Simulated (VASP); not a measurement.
Calculation: PBE GGA, VASP's PBE PAW potentials (set 64) (plane waves; VASP 6.6.1).

Input for VASP

**POSCAR**
```
BaTiO3
1
    3.8536397160     0.0000000000     0.0000000000
    0.0000000000     3.8536397160     0.0000000000
    0.0000000000     0.0000000000     3.8536397160
Ba Ti O
1 1 3
Direct
  0.0000000000   0.0000000000   0.0000000000
  0.5000000000   0.5000000000   0.5000000000
  0.5000000000   0.0000000000   0.5000000000
  0.0000000000   0.5000000000   0.5000000000
  0.5000000000   0.5000000000   0.0000000000
```

KPOINTS:
```
Automatic mesh
0
Gamma
6 6 6
0 0 0
```

**INCAR**
```
! general
SYSTEM  = BaTiO3
PREC    = Accurate
ENCUT   = 620
LREAL   = .False.
LASPH   = .True.

! electronic loop
EDIFF   = 1E-6
NELM    = 100
ALGO    = Normal
LMAXMIX = 4

! smearing
ISMEAR  = 0
SIGMA   = 0.05

! functional
GGA     = PE

! ions
IBRION  = 2
NSW     = 40
ISIF    = 3
EDIFFG  = -0.02
PSTRESS = 300

! output
LWAVE   = .False.
LCHARG  = .False.
```

POTCAR, in this order: Ba_sv Ti_sv O (PBE.64 set). Program: vasp_std.

Unless said otherwise, spin-orbit coupling is left out, though it shifts the bands of the heavy elements here.

Q: Predict the energy per atom (σ→0), band gap (on the k-mesh).

A: 
energy per atom (σ→0): -7.859 eV/atom
band gap (on the k-mesh): 1.96 eV

### OSZICAR
```
...
DAV:  11    -0.392932357386E+02    0.86323E-02   -0.63187E-02  1360   0.200E+00    0.161E-01
DAV:  12    -0.392930651819E+02    0.17056E-03   -0.24754E-03  1176   0.519E-01    0.416E-02
DAV:  13    -0.392930971009E+02   -0.31919E-04   -0.66558E-04  1384   0.207E-01    0.489E-02
DAV:  14    -0.392930743977E+02    0.22703E-04   -0.15081E-04  1352   0.105E-01    0.608E-03
DAV:  15    -0.392930761195E+02   -0.17218E-05   -0.10698E-05  1216   0.329E-02    0.118E-02
DAV:  16    -0.392930746862E+02    0.14333E-05   -0.67677E-06  1208   0.280E-02    0.169E-03
DAV:  17    -0.392930746992E+02   -0.12988E-07   -0.24739E-07   536   0.414E-03
   1 F= -.28577289E+02 E0= -.28577289E+02  d E =-.285773E+02
```

The compound is BaTiO3 in the cubic perovskite structure, the ideal cubic form; at ambient pressure the compound distorts at low or room temperature. It was relaxed first under an external pressure of 30 GPa. F and E0 in the last line of the OSZICAR include the pressure–volume term, so they are enthalpies; the energy per atom leaves it out.
